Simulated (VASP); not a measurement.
# MgCdS2 (R-3m) in VASP: further runs, part 2 of 2

VASP 6.6.1.

### 3 Single point, PBEsol (strain hydro of +0.005, ions relaxed)

Contents of INCAR:

```
SYSTEM = MgCdS2
ALGO = Normal
EDIFF = 1E-6
ENCUT = 520
GGA = PS
ISIF = 2
ISMEAR = 0
LASPH = .TRUE.
LCHARG = .FALSE.
LREAL = .FALSE.
LWAVE = .FALSE.
NBANDS = 21
NELM = 100
PREC = Accurate
SIGMA = 0.01
```

Contents of KPOINTS:

```
k-points
0
G
  9 9 9
  0 0 0
```

Contents of POSCAR:

```
MgCdS2
1.0
    1.8843363293      1.0879220870      6.1411982634
   -1.8843363293      1.0879220870      6.1411982634
    0.0000000000     -2.1758441739      6.1411982634
Mg Cd S
1 1 2
Direct
    1.0000000000      0.0000000000      0.0000000000
    0.5000000000      0.5000000000      0.5000000000
    0.2534513903      0.2534513903      0.2534513903
    0.7465486097      0.7465486097      0.7465486097
```

Potentials or basis: VASP PAW PBE potentials, release 64 (Mg, Cd, S).

The run is started by

```
cat potpaw_PBE.64/Mg/POTCAR potpaw_PBE.64/Cd/POTCAR potpaw_PBE.64/S/POTCAR > POTCAR
mpirun -np 1 vasp_std > vasp.out
```

OUTCAR:

```text
SYSTEM = MgCdS2
   EDIFF = 1E-6
   ENCUT = 520
   GGA = PS
   ISIF = 2
   ISMEAR = 0
   LASPH = .TRUE.
   LREAL = .FALSE.
   NELM = 100
   PREC = Accurate

 ion  position               nearest neighbor table
   1  0.000  0.000  0.000-   4 2.63   3 2.63   4 2.63   4 2.63   3 2.63   3 2.63
   2  0.500  0.500  0.500-   3 2.70   4 2.70   3 2.70   3 2.70   4 2.70   4 2.70
   3  0.253  0.253  0.253-   1 2.63   1 2.63   1 2.63   2 2.70   2 2.70   2 2.70
   4  0.747  0.747  0.747-   1 2.63   1 2.63   1 2.63   2 2.70   2 2.70   2 2.70

  LATTYP: Found a trigonal (rhomboedric) cell.
 ALAT       =     6.5152600853
 COS(alpha) =     0.8327048603

  Lattice vectors:

 A1 = (   1.8843363293,   1.0879220870,   6.1411982634)
 A2 = (  -1.8843363293,   1.0879220870,   6.1411982634)
 A3 = (   0.0000000000,  -2.1758441739,   6.1411982634)

Analysis of symmetry for initial positions (statically):
=====================================================================
 Subroutine PRICEL returns:
 Original cell was already a primitive cell.

 Routine SETGRP: Setting up the symmetry group for a
 trigonal (rhombohedral) supercell.

 Subroutine GETGRP returns: Found 12 space group operations
[... 165 lines left out ...]
  ---------------------------------------------------
  free energy    TOTEN  =       -15.64134882 eV

  energy without entropy =      -15.64134882  energy(sigma->0) =      -15.64134882

 E-fermi :   3.3434     XC(G=0): -10.2850

 val. band max:        3.2686637101   @ k =   0.4444   0.4444   0.4444
 cond. band min:       4.7319764242   @ k =  -0.4444  -0.4444   0.1111
 fundamental gap:      1.4633127141
 Fermi energy:         3.3433946823

 k-point     1 :       0.0000    0.0000    0.0000
  band No.  band energies     occupation
      1      -9.5044      2.00000
      2      -8.2261      2.00000
      3      -4.3581      2.00000
      4      -4.3539      2.00000
      5      -4.3539      2.00000
      6      -4.0639      2.00000
[... 565 lines left out ...]
     20      13.9442      0.00000
     21      15.0335      0.00000

 [... further k-points ...]
[... 5 lines left out ...]
  --------------------------------------------------------------------------------------
  -------------------------------------------------------------------------------------
  Total       -0.4613988     -0.4613988     -0.4510491      0.0000000     -0.0000000      0.0000000
  in kB       -9.7864786     -9.7864786     -9.5669559      0.0000000     -0.0000000      0.0000000
  external PRESSURE =      -9.7133044 kB  Pullay stress =       0.0000000 kB

 VOLUME and BASIS-vectors are now :
 -----------------------------------------------------------------------------
  energy-cutoff  :      520.00
  volume of cell :       75.54
      direct lattice vectors                 reciprocal lattice vectors
     1.884336329  1.087922087  6.141198263     0.265345412  0.153197245  0.054278224
    -1.884336329  1.087922087  6.141198263    -0.265345412  0.153197245  0.054278224
     0.000000000 -2.175844174  6.141198263     0.000000000 -0.306394490  0.054278224

 POSITION                                       TOTAL-FORCE (eV/Angst)
 -----------------------------------------------------------------------------------
      0.00000      0.00000      0.00000         0.000000     -0.000000      0.000000
      0.00000      0.00000      9.21180         0.000000     -0.000000      0.000000
      0.00000      0.00000      4.66949         0.000000      0.000000      0.052086
      0.00000      0.00000     13.75411         0.000000     -0.000000     -0.052086
 -----------------------------------------------------------------------------------
    total drift:                                0.000000      0.000000     -0.000000

  FREE ENERGIE OF THE ION-ELECTRON SYSTEM (eV)
  ---------------------------------------------------
  free  energy   TOTEN  =       -15.6413488168 eV

  energy  without entropy=      -15.6413488168  energy(sigma->0) =      -15.64134882
```

OSZICAR:

```text
N       E                     dE             d eps       ncg     rms          rms(c)
DAV:   1     0.147302077416E+03    0.14730E+03   -0.12281E+04  3658   0.111E+03
DAV:   2    -0.743274037780E+01   -0.15473E+03   -0.14803E+03  4083   0.253E+02
DAV:   3    -0.165789336842E+02   -0.91462E+01   -0.91017E+01  4408   0.619E+01
DAV:   4    -0.166640425302E+02   -0.85109E-01   -0.85075E-01  4083   0.617E+00
DAV:   5    -0.166650903032E+02   -0.10478E-02   -0.10477E-02  4550   0.698E-01    0.867E+00
DAV:   6    -0.156957990327E+02    0.96929E+00   -0.18309E+00  4159   0.159E+01    0.738E+00
DAV:   7    -0.156482609329E+02    0.47538E-01   -0.59920E-01  4154   0.450E+00    0.413E+00
DAV:   8    -0.156428143348E+02    0.54466E-02   -0.54582E-02  3958   0.258E+00    0.518E-01
DAV:   9    -0.156414156464E+02    0.13987E-02   -0.85063E-03  4114   0.118E+00    0.149E-01
DAV:  10    -0.156413341742E+02    0.81472E-04   -0.80066E-04  3979   0.239E-01    0.763E-02
DAV:  11    -0.156413475610E+02   -0.13387E-04   -0.83032E-05  4229   0.591E-02    0.658E-02
DAV:  12    -0.156413508599E+02   -0.32989E-05   -0.26575E-05  3996   0.344E-02    0.161E-02
DAV:  13    -0.156413487473E+02    0.21127E-05   -0.70509E-06  4020   0.321E-02    0.671E-03
DAV:  14    -0.156413488168E+02   -0.69585E-07   -0.47405E-07  2015   0.458E-03
   1 F= -.15641349E+02 E0= -.15641349E+02  d E =-.172439E-28
```

stdout:

```text
POSCAR found type information on POSCAR MgCdS
 POSCAR found :  3 types and       4 ions
 scaLAPACK will be used
 -----------------------------------------------------------------------------
|                                                                             |
|                                                                             |
|     You enforced a specific xc type in the INCAR file but a different       |
|     I HOPE YOU KNOW WHAT YOU ARE DOING!                                     |
|                                                                             |
 -----------------------------------------------------------------------------

 LDA part: xc-table for (Slater+PW92), standard interpolation
 POSCAR, INCAR and KPOINTS ok, starting setup
 FFT: planning ... GRIDC
 FFT: planning ... GRID_SOFT
 FFT: planning ... GRID
 WAVECAR not read
 entering main loop
```

It took 2.2 min on 1 thread of Intel Xeon Platinum 8559C (Emerald Rapids), shared host; peak memory 0.41 GiB.

Results:

```
Free energy            : -15.6413 eV
Pressure               : -1.0 GPa
Largest force          : 0.052 eV/Å
Band gap on the k mesh : 1.46 eV, indirect (least direct gap 1.67 eV)
```

Forces on the atoms (eV/Å):
```
Mg   0.000  0.000  0.000
Cd   0.000  0.000  0.000
S    0.000  0.000  0.052
S    0.000  0.000 -0.052
```

Caveat: the PAW data sets were made with another functional, which shifts forces and pressure a little; an odd mesh through Γ misses points on the zone boundary, where band edges often lie.

### 4 Relaxation of cell and atoms, PBEsol (cell and atoms relaxed tightly for phonons)

Contents of INCAR:

```
SYSTEM = MgCdS2
ALGO = Normal
EDIFF = 1E-7
EDIFFG = -0.001
ENCUT = 600
GGA = PS
IBRION = 2
ISIF = 3
ISMEAR = 0
LASPH = .True.
LCHARG = .False.
LREAL = .False.
LWAVE = .False.
NELM = 80
NSW = 80
PREC = Accurate
SIGMA = 0.01
```

Contents of KPOINTS:

```
k-points
0
Gamma
  9 9 9
  0 0 0
```

Contents of POSCAR:

```
MgCdS2
1.0
    1.8749615217      1.0825095393      6.1106450382
   -1.8749615217      1.0825095393      6.1106450382
    0.0000000000     -2.1650190785      6.1106450382
Mg Cd S
1 1 2
Direct
    1.0000000000      0.0000000000      0.0000000000
    0.5000000000      0.5000000000      0.5000000000
    0.2535589760      0.2535589760      0.2535589760
    0.7464410240      0.7464410240      0.7464410240
```

Potentials or basis: VASP PAW PBE potentials, release 64 (Mg, Cd, S).

The run is started by

```
cat potpaw_PBE.64/Mg/POTCAR potpaw_PBE.64/Cd/POTCAR potpaw_PBE.64/S/POTCAR > POTCAR
mpirun -np 1 vasp_std > vasp.out
```

OUTCAR:

```text
SYSTEM = MgCdS2
   EDIFF = 1E-7
   EDIFFG = -0.001
   ENCUT = 600
   GGA = PS
   IBRION = 2
   ISIF = 3
   ISMEAR = 0
   LASPH = .True.
   LREAL = .False.
   NELM = 80
   NSW = 80
   PREC = Accurate

 ion  position               nearest neighbor table
   1  0.000  0.000  0.000-   4 2.61   3 2.61   4 2.61   4 2.61   3 2.61   3 2.61
   2  0.500  0.500  0.500-   3 2.69   4 2.69   3 2.69   3 2.69   4 2.69   4 2.69
   3  0.254  0.254  0.254-   1 2.61   1 2.61   1 2.61   2 2.69   2 2.69   2 2.69
   4  0.746  0.746  0.746-   1 2.61   1 2.61   1 2.61   2 2.69   2 2.69   2 2.69

  LATTYP: Found a trigonal (rhomboedric) cell.
 ALAT       =     6.4828458561
 COS(alpha) =     0.8327048603

  Lattice vectors:

 A1 = (   1.8749615217,   1.0825095393,   6.1106450382)
 A2 = (  -1.8749615217,   1.0825095393,   6.1106450382)
 A3 = (   0.0000000000,  -2.1650190785,   6.1106450382)

Analysis of symmetry for initial positions (statically):
=====================================================================
 Subroutine PRICEL returns:
 Original cell was already a primitive cell.

 Routine SETGRP: Setting up the symmetry group for a
 trigonal (rhombohedral) supercell.

 Subroutine GETGRP returns: Found 12 space group operations
 (whereof 12 operations were pure point group operations)
 out of a pool of 12 trial point group operations.

The static configuration has the point symmetry D_3d.

Analysis of symmetry for dynamics (positions and initial velocities):
=====================================================================
 Subroutine PRICEL returns:
 Original cell was already a primitive cell.

 Routine SETGRP: Setting up the symmetry group for a
 trigonal (rhombohedral) supercell.

 Subroutine GETGRP returns: Found 12 space group operations
 (whereof 12 operations were pure point group operations)
 out of a pool of 12 trial point group operations.

[... 128 lines left out ...]
   LORBIT       =      0    0 simple, 1 ext, 2 COOP (PROOUT), +10 PAW based schemes
   GGA     = PS    functional components
   LHFCALC =     F    Hartree Fock is set to
   AEXX    =    0.0000 exact exchange contribution
   IVDW    =     0    specifies the selected vdW correction
   LEPSILON=     F    determine dielectric tensor
   LRPA    =     F    only Hartree local field effects (RPA)
 conjugate gradient relaxation of ions
 non-spin polarized calculation
 Gauss-broadening in eV      SIGMA  =   0.01
  energy-cutoff  :      600.00
  volume of cell :       74.42
 maximum number of plane-waves:      2506
 NGX is ok and might be reduce to    54
   NGX = 25   NGY = 25   NGZ = 25

--------------------------------------- Ionic step        1  -------------------------------------------

 number of electron      25.9999999 magnetization

 Free energy of the ion-electron system (eV)
  ---------------------------------------------------
  ext. energy  EPLUGINS =         0.00000000
  ---------------------------------------------------
  free energy    TOTEN  =       -15.64471970 eV

  energy without entropy =      -15.64471970  energy(sigma->0) =      -15.64471970

------------------------ aborting loop because EDIFF is reached ----------------------------------------

  FORCE on cell =-STRESS in cart. coord.  units (eV):
  Direction    XX          YY          ZZ          XY          YZ          ZX
  --------------------------------------------------------------------------------------
  -------------------------------------------------------------------------------------
  Total        0.0902718      0.0902718      0.0996066      0.0000000      0.0000000      0.0000000
  in kB        1.9435708      1.9435708      2.1445517      0.0000000      0.0000000      0.0000000
  external PRESSURE =       2.0105644 kB  Pullay stress =       0.0000000 kB
[... 139 lines left out ...]
--------------------------------------- Ionic step        5  -------------------------------------------

 number of electron      25.9999999 magnetization

 Free energy of the ion-electron system (eV)
  ---------------------------------------------------
  ext. energy  EPLUGINS =         0.00000000
  ---------------------------------------------------
  free energy    TOTEN  =       -15.64511288 eV

  energy without entropy =      -15.64511288  energy(sigma->0) =      -15.64511288

 E-fermi :   3.4876     XC(G=0): -10.3445

 val. band max:        3.3854930860   @ k =   0.4444   0.4444   0.4444
 cond. band min:       4.8597232732   @ k =  -0.4444  -0.4444   0.1111
 fundamental gap:      1.4742301872
 Fermi energy:         3.4875780413

 k-point     1 :       0.0000    0.0000    0.0000
  band No.  band energies     occupation
      1      -9.4663      2.00000
      2      -8.1521      2.00000
      3      -4.2756      2.00000
      4      -4.2641      2.00000
      5      -4.2641      2.00000
      6      -3.9683      2.00000
[... 457 lines left out ...]
      4      -4.1961      2.00000
      5      -4.0168      2.00000
      6      -3.8132      2.00000
[... 9 lines left out ...]
     16       8.5477      0.00000
     17       9.7708      0.00000

 [... further k-points ...]
[... 5 lines left out ...]
  --------------------------------------------------------------------------------------
  -------------------------------------------------------------------------------------
  Total       -0.0015252     -0.0015252     -0.0012906      0.0000000     -0.0000000      0.0000000
  in kB       -0.0327699     -0.0327699     -0.0277302      0.0000000     -0.0000000      0.0000000
  external PRESSURE =      -0.0310900 kB  Pullay stress =       0.0000000 kB
[... 19 lines left out ...]
  FREE ENERGIE OF THE ION-ELECTRON SYSTEM (eV)
  ---------------------------------------------------
  free  energy   TOTEN  =       -15.6451128805 eV

  energy  without entropy=      -15.6451128805  energy(sigma->0) =      -15.64511288

 reached required accuracy - stopping structural energy minimisation
```

CONTCAR:

```text
MgCdS2
   1.00000000000000
     1.8760845310682208    1.0831579090610812    6.1159506625870614
    -1.8760845310682208    1.0831579090610812    6.1159506625870614
     0.0000000000000000   -2.1663158180220154    6.1159506625870454
  Mg              Cd              S
     1     1     2
Direct
     0.0000000000000000    0.0000000000000000    0.0000000000000000
     0.5000000000000000    0.5000000000000000    0.5000000000000000
     0.2538647272186146    0.2538647272186146    0.2538647272186146
     0.7461352727813854    0.7461352727813854    0.7461352727813854

  0.00000000E+00  0.00000000E+00  0.00000000E+00
  0.00000000E+00  0.00000000E+00  0.00000000E+00
  0.00000000E+00  0.00000000E+00  0.00000000E+00
  0.00000000E+00  0.00000000E+00  0.00000000E+00
```

It took 8.2 min on 1 thread of Intel Xeon Platinum 8559C (Emerald Rapids), shared host; peak memory 0.5 GiB.

Results:

| Property | Result |
| --- | --- |
| Free energy | -15.6451 eV |
| Relaxed volume | 18.64 Å³/atom |
| Relaxed cell | a = 6.488 Å, b = 6.488 Å, c = 6.488 Å, α = 33.61°, β = 33.61°, γ = 33.61° |
| Space group after relaxing (to 0.05 Å) | R-3m (No. 166) |
| Energy gained by relaxing | 0.1 meV/atom |
| Ionic steps | 5 |
| Pressure after relaxing | 0.0 GPa |
| Band gap on the k mesh | 1.47 eV, indirect (least direct gap 1.69 eV) |

Step by step:
```csv
step,energy change (eV),largest force (eV/Å),pressure (GPa),volume (Å³)
1,0.0000,0.0546,0.20,74.42
2,-0.0003,0.0256,-0.09,74.67
3,-0.0003,0.0259,-0.09,74.66
4,-0.0004,0.0099,-0.04,74.61
5,-0.0004,0.0004,0.00,74.57
```

Final structure:
```cif
data_structure
_symmetry_space_group_name_H-M 'P 1'
_symmetry_Int_Tables_number 1
_cell_length_a 6.4883
_cell_length_b 6.4883
_cell_length_c 6.4883
_cell_angle_alpha 33.614
_cell_angle_beta 33.614
_cell_angle_gamma 33.614
_cell_volume 74.57
loop_
_atom_site_label
_atom_site_type_symbol
_atom_site_fract_x
_atom_site_fract_y
_atom_site_fract_z
_atom_site_occupancy
Mg1 Mg 0.00000 0.00000 0.00000 1
Cd1 Cd 0.50000 0.50000 0.50000 1
S1 S 0.25386 0.25386 0.25386 1
S2 S 0.74614 0.74614 0.74614 1
```

Levels at points of the mesh, in eV from the valence-band top:
```csv
k point,band 11,band 12,band 13,band 14,band 15,band 16
"(0.00, 0.00, 0.00)",-0.37,-0.33,-0.33,2.19,3.89,6.31
```

Caveat: the PAW data sets were made with another functional, which shifts forces and pressure a little; an odd mesh through Γ misses points on the zone boundary, where band edges often lie.

### 5 Overview

```csv
task,cell,cutoff (eV),gap on the mesh (eV),pressure (GPa),largest force (eV/Å)
single point,cell and atoms relaxed tightly for phonons,520,1.48,0.2,0.05
single point,"strain hydro of +0.005, ions relaxed",520,1.46,-1.0,0.05
relaxation of cell and atoms,relaxed from: cell and atoms relaxed tightly for phonons,600,1.47,0.0,-
```

Alike in all rows: level PBEsol; potentials or basis VASP PAW PBE potentials, release 64 (Mg, Cd, S); no spin polarisation; k mesh 9 × 9 × 9; smearing gaussian 0.01 eV.

Caveats: the PAW data sets were made with another functional, which shifts forces and pressure a little; an odd mesh through Γ misses points on the zone boundary, where band edges often lie.

Total energies depend on the potentials used, so only differences within one code and one set of settings carry meaning.
